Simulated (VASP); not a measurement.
# SF₄: anharmonic free energy of a molecule in internal coordinates

SF₄, molecule in box, 5 atoms in the cell. PBE, thermodynamic integration from a harmonic reference in internal coordinates; PAW potentials F, S (PBE set).

Temperature (K): 300; Time per coupling point (ps): 150; Force field (from an earlier run): trained on the fly.

## Input

INCAR.step1:
```
PREC     = Normal         # precision mode
ENCUT    = 400            # plane-wave cutoff, eV
ISYM     = 0            
ISMEAR   = 0              # smearing method
SIGMA    = 0.05           # smearing width, eV
LWAVE    = False          # write WAVECAR
LCHARG   = False          # write CHGCAR
ML_LMLFF = True         
ML_MODE  = run          
NWRITE   = 0            
IBRION   = 0              # ionic algorithm
ISIF     = 2              # what is computed and relaxed
TEBEG    = 300          
POTIM    = 0.7            # step
RANDOM_SEED= 589110 0 0   
MDALGO   = 1            
ANDERSEN_PROB= 0.014        
TILAMBDA = 0.019855     
NSW      = 214290         # ionic steps
ML_OUTBLOCK= 10            
```

INCAR.step2, as INCAR.step1 but for:
```
- RANDOM_SEED = 589110 0 0
- TILAMBDA = 0.019855
+ RANDOM_SEED = 640181 0 0
+ TILAMBDA = 0.101667
```

INCAR.step3 to INCAR.step8 change the same tags again: RANDOM_SEED = 230640 0 0, 534672 0 0, 267258 0 0, 703360 0 0, 846558 0 0, 568084 0 0; TILAMBDA = 0.237234, 0.408283, 0.591717, 0.762766, 0.898333, 0.980145.

KPOINTS:
```
k-points
0
Gamma
  1 1 1
```

ICONST:
```
R 1 5 3
R 2 5 3
R 3 5 3
R 4 5 3
A 1 5 4 3
A 1 5 3 3
A 1 5 2 3
A 4 5 3 3
A 4 5 2 3
```

POSCAR:
```
SF4
   1.00000000000000
     9.0000000000000000    0.0000000000000000    0.0000000000000000
     0.0000000000000000    8.0000000000000000    0.0000000000000000
     0.0000000000000000    0.0000000000000000    8.5000000000000000
  F               S
     4     1
Direct
     0.6093136696803889    0.8204089197572259    0.3989015877560246
     0.5432659308169001    0.5503080079008081    0.4435002178487517
     0.7448456090657032    0.7662218525105418    0.1791016350412511
     0.7873709419922058    0.5920629274012993    0.3858704846489572
     0.6392368794371894    0.6535313989301870    0.3036189894606093
```

Commands (each step's output is kept before the next begins):
```
cat potpaw_PBE.64/F/POTCAR potpaw_PBE.64/S/POTCAR > POTCAR
cp ../ML_FF ML_FF
cp ../HESSEMAT HESSEMAT
cp ../POSCAR.min POSCAR
cp INCAR.step1 INCAR
mpirun -np 4 vasp_gam > vasp.out
cp ../POSCAR.min POSCAR
cp INCAR.step2 INCAR
mpirun -np 4 vasp_gam > vasp.out
cp ../POSCAR.min POSCAR
cp INCAR.step3 INCAR
mpirun -np 4 vasp_gam > vasp.out
cp ../POSCAR.min POSCAR
cp INCAR.step4 INCAR
mpirun -np 4 vasp_gam > vasp.out
cp ../POSCAR.min POSCAR
cp INCAR.step5 INCAR
mpirun -np 4 vasp_gam > vasp.out
cp ../POSCAR.min POSCAR
cp INCAR.step6 INCAR
mpirun -np 4 vasp_gam > vasp.out
cp ../POSCAR.min POSCAR
cp INCAR.step7 INCAR
mpirun -np 4 vasp_gam > vasp.out
cp ../POSCAR.min POSCAR
cp INCAR.step8 INCAR
mpirun -np 4 vasp_gam > vasp.out
```

## Result

- Anharmonic free energy (meV a molecule): 2.8
- Standard error (meV a molecule): 0.18

Integrand over the coupling parameter:

| Lambda | Weight | Integrand (meV/atom) | Standard error |
|---|---|---|---|
| 0.0199 | 0.0506 | 1.28 | 0.19 |
| 0.1017 | 0.1112 | 1.29 | 0.06 |
| 0.2372 | 0.1569 | 0.93 | 0.08 |
| 0.4083 | 0.1813 | 0.82 | 0.08 |
| 0.5917 | 0.1813 | 0.47 | 0.11 |
| 0.7628 | 0.1569 | 0.17 | 0.07 |
| 0.8983 | 0.1112 | -0.28 | 0.12 |
| 0.9801 | 0.0506 | -0.45 | 0.14 |

ICONST:
```
R 1 5 3
R 2 5 3
R 3 5 3
R 4 5 3
A 1 5 4 3
A 1 5 3 3
A 1 5 2 3
A 4 5 3 3
A 4 5 2 3
```

REPORT:
```
TILAMBDA =  0.98014500
                MDALGO =   1
         ANDERSEN_PROB =  0.01400000
               SCALING =       0
                 CNEXP =     9.000   14.000
           RANDOM_SEED =            568084                0                0

   original number of atomic DOF:         12
   number of independent constraints:      0
   number of active DOF:                  12

  Atomic velocities initialized by STEP_tb

========================================
         MD step No.      10
========================================

  >Thermodynamic Integration
              E(lambda=0)       E(lambda=1)         E(1)-E(0)
   e_ti>   -0.19435928E+02   -0.19435060E+02    0.86777765E-03

  >Harmonic_coord
   hc> R          1.56340         1.58453
   hc> R          1.65537         1.68572
   hc> R          1.69901         1.68415
   hc> R          1.57416         1.58368
   hc> A          1.77199         1.75082
   hc> A          1.53248         1.53692
   hc> A          1.52625         1.53592
   hc> A          1.56493         1.53934
   hc> A          1.52417         1.53865

  >Energies
                    E_tot             E_pot             E_kin               EPS                ES
[... 18 lines left out ...]
   e_ti>   -0.19301308E+02   -0.19309830E+02   -0.85223102E-02

  >Harmonic_coord
   hc> R          1.61015         1.58453
   hc> R          1.72313         1.68572
   hc> R          1.68785         1.68415
   hc> R          1.59041         1.58368
   hc> A          1.81384         1.75082
   hc> A          1.54374         1.53692
   hc> A          1.49185         1.53592
   hc> A          1.62590         1.53934
   hc> A          1.63059         1.53865

  >Energies
                    E_tot             E_pot             E_kin               EPS                ES
   e_b>   -0.19123348E+02   -0.19309830E+02    0.18648192E+00    0.00000000E+00    0.00000000E+00

  >Temperature
               T_sim     T_inst
   tmprt>    300.000    360.670

  >Thermostat, num. of collisions:                0

           RANDOM_SEED =            568084           785915                8
```

REPORT.step1:
```
TILAMBDA =  0.01985500
                MDALGO =   1
         ANDERSEN_PROB =  0.01400000
               SCALING =       0
                 CNEXP =     9.000   14.000
           RANDOM_SEED =            589110                0                0

   original number of atomic DOF:         12
   number of independent constraints:      0
   number of active DOF:                  12

  Atomic velocities initialized by STEP_tb

========================================
         MD step No.      10
========================================

  >Thermodynamic Integration
              E(lambda=0)       E(lambda=1)         E(1)-E(0)
   e_ti>   -0.19435952E+02   -0.19437194E+02   -0.12425330E-02

  >Harmonic_coord
   hc> R          1.60303         1.58453
   hc> R          1.70702         1.68572
   hc> R          1.70063         1.68415
   hc> R          1.60213         1.58368
   hc> A          1.76935         1.75082
   hc> A          1.52556         1.53692
   hc> A          1.54053         1.53592
   hc> A          1.56074         1.53934
   hc> A          1.54829         1.53865

  >Energies
                    E_tot             E_pot             E_kin               EPS                ES
[... 18 lines left out ...]
   e_ti>   -0.19374748E+02   -0.19358213E+02    0.16534858E-01

  >Harmonic_coord
   hc> R          1.54533         1.58453
   hc> R          1.66603         1.68572
   hc> R          1.68642         1.68415
   hc> R          1.55917         1.58368
   hc> A          1.72800         1.75082
   hc> A          1.49046         1.53692
   hc> A          1.49598         1.53592
   hc> A          1.51516         1.53934
   hc> A          1.51975         1.53865

  >Energies
                    E_tot             E_pot             E_kin               EPS                ES
   e_b>   -0.19299505E+02   -0.19358213E+02    0.58707935E-01    0.00000000E+00    0.00000000E+00

  >Temperature
               T_sim     T_inst
   tmprt>    300.000    113.546

  >Thermostat, num. of collisions:                0

           RANDOM_SEED =            589110           785915                8
```

REPORT.step2:
```
TILAMBDA =  0.10166700
                MDALGO =   1
         ANDERSEN_PROB =  0.01400000
               SCALING =       0
                 CNEXP =     9.000   14.000
           RANDOM_SEED =            640181                0                0

   original number of atomic DOF:         12
   number of independent constraints:      0
   number of active DOF:                  12

  Atomic velocities initialized by STEP_tb

========================================
         MD step No.      10
========================================

  >Thermodynamic Integration
              E(lambda=0)       E(lambda=1)         E(1)-E(0)
   e_ti>   -0.19393739E+02   -0.19396396E+02   -0.26570831E-02

  >Harmonic_coord
   hc> R          1.54969         1.58453
   hc> R          1.75610         1.68572
   hc> R          1.64877         1.68415
   hc> R          1.59575         1.58368
   hc> A          1.76160         1.75082
   hc> A          1.58195         1.53692
   hc> A          1.52593         1.53592
   hc> A          1.56095         1.53934
   hc> A          1.51230         1.53865

  >Energies
                    E_tot             E_pot             E_kin               EPS                ES
[... 18 lines left out ...]
   e_ti>   -0.19342215E+02   -0.19334154E+02    0.80606801E-02

  >Harmonic_coord
   hc> R          1.57413         1.58453
   hc> R          1.63348         1.68572
   hc> R          1.71337         1.68415
   hc> R          1.58907         1.58368
   hc> A          1.78762         1.75082
   hc> A          1.49626         1.53692
   hc> A          1.63429         1.53592
   hc> A          1.59037         1.53934
   hc> A          1.54936         1.53865

  >Energies
                    E_tot             E_pot             E_kin               EPS                ES
   e_b>   -0.19281214E+02   -0.19334154E+02    0.52940662E-01    0.00000000E+00    0.00000000E+00

  >Temperature
               T_sim     T_inst
   tmprt>    300.000    102.391

  >Thermostat, num. of collisions:                0

           RANDOM_SEED =            640181           785915                8
```

REPORT.step3:
```
TILAMBDA =  0.23723400
                MDALGO =   1
         ANDERSEN_PROB =  0.01400000
               SCALING =       0
                 CNEXP =     9.000   14.000
           RANDOM_SEED =            230640                0                0

   original number of atomic DOF:         12
   number of independent constraints:      0
   number of active DOF:                  12

  Atomic velocities initialized by STEP_tb

========================================
         MD step No.      10
========================================

  >Thermodynamic Integration
              E(lambda=0)       E(lambda=1)         E(1)-E(0)
   e_ti>   -0.19430732E+02   -0.19430020E+02    0.71237389E-03

  >Harmonic_coord
   hc> R          1.56475         1.58453
   hc> R          1.71002         1.68572
   hc> R          1.65422         1.68415
   hc> R          1.59159         1.58368
   hc> A          1.73487         1.75082
   hc> A          1.51407         1.53692
   hc> A          1.53978         1.53592
   hc> A          1.58581         1.53934
   hc> A          1.51981         1.53865

  >Energies
                    E_tot             E_pot             E_kin               EPS                ES
[... 18 lines left out ...]
   e_ti>   -0.19423519E+02   -0.19420902E+02    0.26171612E-02

  >Harmonic_coord
   hc> R          1.57661         1.58453
   hc> R          1.69114         1.68572
   hc> R          1.68125         1.68415
   hc> R          1.56156         1.58368
   hc> A          1.82087         1.75082
   hc> A          1.51561         1.53692
   hc> A          1.51302         1.53592
   hc> A          1.48504         1.53934
   hc> A          1.52776         1.53865

  >Energies
                    E_tot             E_pot             E_kin               EPS                ES
   e_b>   -0.19248857E+02   -0.19420902E+02    0.17204499E+00    0.00000000E+00    0.00000000E+00

  >Temperature
               T_sim     T_inst
   tmprt>    300.000    332.748

  >Thermostat, num. of collisions:                0

           RANDOM_SEED =            230640           785916                8
```

REPORT.step4:
```
TILAMBDA =  0.40828300
                MDALGO =   1
         ANDERSEN_PROB =  0.01400000
               SCALING =       0
                 CNEXP =     9.000   14.000
           RANDOM_SEED =            534672                0                0

   original number of atomic DOF:         12
   number of independent constraints:      0
   number of active DOF:                  12

  Atomic velocities initialized by STEP_tb

========================================
         MD step No.      10
========================================

  >Thermodynamic Integration
              E(lambda=0)       E(lambda=1)         E(1)-E(0)
   e_ti>   -0.19435872E+02   -0.19436062E+02   -0.19024301E-03

  >Harmonic_coord
   hc> R          1.58861         1.58453
   hc> R          1.65821         1.68572
   hc> R          1.70992         1.68415
   hc> R          1.59944         1.58368
   hc> A          1.75994         1.75082
   hc> A          1.55915         1.53692
   hc> A          1.52299         1.53592
   hc> A          1.54164         1.53934
   hc> A          1.51100         1.53865

  >Energies
                    E_tot             E_pot             E_kin               EPS                ES
[... 18 lines left out ...]
   e_ti>   -0.19255872E+02   -0.19266192E+02   -0.10320311E-01

  >Harmonic_coord
   hc> R          1.54258         1.58453
   hc> R          1.71846         1.68572
   hc> R          1.76822         1.68415
   hc> R          1.62356         1.58368
   hc> A          1.84447         1.75082
   hc> A          1.43811         1.53692
   hc> A          1.54190         1.53592
   hc> A          1.57806         1.53934
   hc> A          1.53350         1.53865

  >Energies
                    E_tot             E_pot             E_kin               EPS                ES
   e_b>   -0.19146354E+02   -0.19266192E+02    0.11983796E+00    0.00000000E+00    0.00000000E+00

  >Temperature
               T_sim     T_inst
   tmprt>    300.000    231.776

  >Thermostat, num. of collisions:                0

           RANDOM_SEED =            534672           785915                8
```

REPORT.step5:
```
TILAMBDA =  0.59171700
                MDALGO =   1
         ANDERSEN_PROB =  0.01400000
               SCALING =       0
                 CNEXP =     9.000   14.000
           RANDOM_SEED =            267258                0                0

   original number of atomic DOF:         12
   number of independent constraints:      0
   number of active DOF:                  12

  Atomic velocities initialized by STEP_tb

========================================
         MD step No.      10
========================================

  >Thermodynamic Integration
              E(lambda=0)       E(lambda=1)         E(1)-E(0)
   e_ti>   -0.19388753E+02   -0.19385424E+02    0.33290987E-02

  >Harmonic_coord
   hc> R          1.54198         1.58453
   hc> R          1.64615         1.68572
   hc> R          1.72849         1.68415
   hc> R          1.54623         1.58368
   hc> A          1.78711         1.75082
   hc> A          1.52051         1.53692
   hc> A          1.56117         1.53592
   hc> A          1.53505         1.53934
   hc> A          1.55583         1.53865

  >Energies
                    E_tot             E_pot             E_kin               EPS                ES
[... 18 lines left out ...]
   e_ti>   -0.19360393E+02   -0.19355614E+02    0.47788196E-02

  >Harmonic_coord
   hc> R          1.59804         1.58453
   hc> R          1.69049         1.68572
   hc> R          1.70024         1.68415
   hc> R          1.64430         1.58368
   hc> A          1.64097         1.75082
   hc> A          1.53803         1.53692
   hc> A          1.60034         1.53592
   hc> A          1.54037         1.53934
   hc> A          1.55249         1.53865

  >Energies
                    E_tot             E_pot             E_kin               EPS                ES
   e_b>   -0.19202977E+02   -0.19355614E+02    0.15263675E+00    0.00000000E+00    0.00000000E+00

  >Temperature
               T_sim     T_inst
   tmprt>    300.000    295.211

  >Thermostat, num. of collisions:                0

           RANDOM_SEED =            267258           785915                8
```

REPORT.step6:
```
TILAMBDA =  0.76276600
                MDALGO =   1
         ANDERSEN_PROB =  0.01400000
               SCALING =       0
                 CNEXP =     9.000   14.000
           RANDOM_SEED =            703360                0                0

   original number of atomic DOF:         12
   number of independent constraints:      0
   number of active DOF:                  12

  Atomic velocities initialized by STEP_tb

========================================
         MD step No.      10
========================================

  >Thermodynamic Integration
              E(lambda=0)       E(lambda=1)         E(1)-E(0)
   e_ti>   -0.19432887E+02   -0.19431484E+02    0.14033219E-02

  >Harmonic_coord
   hc> R          1.59213         1.58453
   hc> R          1.66606         1.68572
   hc> R          1.64810         1.68415
   hc> R          1.60657         1.58368
   hc> A          1.72699         1.75082
   hc> A          1.50493         1.53692
   hc> A          1.52738         1.53592
   hc> A          1.55142         1.53934
   hc> A          1.53267         1.53865

  >Energies
                    E_tot             E_pot             E_kin               EPS                ES
[... 18 lines left out ...]
   e_ti>   -0.19390191E+02   -0.19375655E+02    0.14536586E-01

  >Harmonic_coord
   hc> R          1.57606         1.58453
   hc> R          1.70735         1.68572
   hc> R          1.71586         1.68415
   hc> R          1.52944         1.58368
   hc> A          1.72776         1.75082
   hc> A          1.59118         1.53692
   hc> A          1.56723         1.53592
   hc> A          1.56153         1.53934
   hc> A          1.52976         1.53865

  >Energies
                    E_tot             E_pot             E_kin               EPS                ES
   e_b>   -0.19270937E+02   -0.19375655E+02    0.10471804E+00    0.00000000E+00    0.00000000E+00

  >Temperature
               T_sim     T_inst
   tmprt>    300.000    202.533

  >Thermostat, num. of collisions:                0

           RANDOM_SEED =            703360           785915                8
```

REPORT.step7:
```
TILAMBDA =  0.89833300
                MDALGO =   1
         ANDERSEN_PROB =  0.01400000
               SCALING =       0
                 CNEXP =     9.000   14.000
           RANDOM_SEED =            846558                0                0

   original number of atomic DOF:         12
   number of independent constraints:      0
   number of active DOF:                  12

  Atomic velocities initialized by STEP_tb

========================================
         MD step No.      10
========================================

  >Thermodynamic Integration
              E(lambda=0)       E(lambda=1)         E(1)-E(0)
   e_ti>   -0.19415326E+02   -0.19418144E+02   -0.28176764E-02

  >Harmonic_coord
   hc> R          1.59249         1.58453
   hc> R          1.74762         1.68572
   hc> R          1.64471         1.68415
   hc> R          1.58035         1.58368
   hc> A          1.78632         1.75082
   hc> A          1.53391         1.53692
   hc> A          1.53894         1.53592
   hc> A          1.53973         1.53934
   hc> A          1.52083         1.53865

  >Energies
                    E_tot             E_pot             E_kin               EPS                ES
[... 18 lines left out ...]
   e_ti>   -0.19388845E+02   -0.19381462E+02    0.73832445E-02

  >Harmonic_coord
   hc> R          1.63477         1.58453
   hc> R          1.68267         1.68572
   hc> R          1.69549         1.68415
   hc> R          1.57968         1.58368
   hc> A          1.76569         1.75082
   hc> A          1.58356         1.53692
   hc> A          1.49592         1.53592
   hc> A          1.50123         1.53934
   hc> A          1.50588         1.53865

  >Energies
                    E_tot             E_pot             E_kin               EPS                ES
   e_b>   -0.19244994E+02   -0.19381462E+02    0.13646772E+00    0.00000000E+00    0.00000000E+00

  >Temperature
               T_sim     T_inst
   tmprt>    300.000    263.939

  >Thermostat, num. of collisions:                0

           RANDOM_SEED =            846558           785915                8
```

Limits: ML_FF is the force field of an earlier training run on this subject; POSCAR.min is its relaxed minimum; HESSEMAT holds the Hessian at that minimum; forces come from a force field fitted to DFT on this subject alone; the box is small, so the result also holds how the molecule's energy changes with its orientation towards its periodic images, which isn't anharmonicity.

VASP 6.6.1 took 414 s on 4 cores (Intel Xeon 6975P-C (Granite Rapids)), a shared host.
